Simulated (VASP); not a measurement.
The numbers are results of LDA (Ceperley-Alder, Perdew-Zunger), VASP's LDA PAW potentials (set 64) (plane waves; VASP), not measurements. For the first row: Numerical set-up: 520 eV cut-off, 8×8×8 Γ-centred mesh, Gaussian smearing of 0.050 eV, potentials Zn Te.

```
system              energy (eV/atom)
------------------  ----------------
ZnTe (zinc blende)           -3.2381
Zn atom                      -0.0035
Te atom                      -0.4826
```

Atoms are spin-polarised in a large box without symmetry, with the spin fixed by Hund's rule, and may not be in the lowest state of each functional; no zero-point energy is added.  Spin-orbit coupling is left out, which shifts such energies by up to tenths of an eV for the heavy elements here.

Question: What is the cohesive energy per atom of ZnTe?

Answer: The references average (1×(-0.0035) + 1×(-0.4826))/2 = -0.2430 eV, so the cohesive energy is -0.2430 − (-3.2381) = 2.995 eV/atom.
